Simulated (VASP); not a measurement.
Given:

```xyz
2
Lattice="0.0000 2.3092 2.3092 2.3092 0.0000 2.3092 2.3092 2.3092 0.0000" Properties=species:S:1:pos:R:3 pbc="T T T"
Ag     0.0000     0.0000     0.0000
F      2.3092     2.3092     2.3092
```

Method: PBEsol GGA, VASP's PBE PAW potentials (set 64) (plane waves; VASP). Settings: 620 eV cut-off, 14×14×14 Γ-centred mesh, first-order Methfessel-Paxton smearing of 0.10 eV, potentials Ag F.

Energy and stress use the plane-wave basis of the starting cell.

The ions, cell shape and volume at an external pressure of 30.0 GPa are relaxed. Give the cell that the relaxation ends in.

```xyz
2
Lattice="0.0000 2.2700 2.2700 2.2700 0.0000 2.2700 2.2700 2.2700 0.0000" Properties=species:S:1:pos:R:3 pbc="T T T"
Ag     0.0000     0.0000     0.0000
F      2.2700     2.2700     2.2700
```
Space group Fm-3m (225), at a tolerance of 0.03 Å.

How do energy and volume change from the first to the last step?

The energy (σ→0) changes by +94.7 meV/atom and the volume by -5.0 %, in 3 ionic steps.

| step | E(σ→0) (eV) | max force (eV/Å) | pressure (GPa) | volume (Å³) |
|---|---|---|---|---|
| 1 | -6.7161 | 0.000 | 19.82 | 24.63 |
| 2 | -6.1875 | 0.000 | 45.96 | 21.94 |
| 3 | -6.5268 | 0.000 | 29.82 | 23.39 |

The structure was generated: AgF was put into the rock salt type (Fm-3m), which need not be its known phase. This run relaxes it under an external pressure of 30 GPa. Symmetry was kept, so distortions that lower it aren't found.
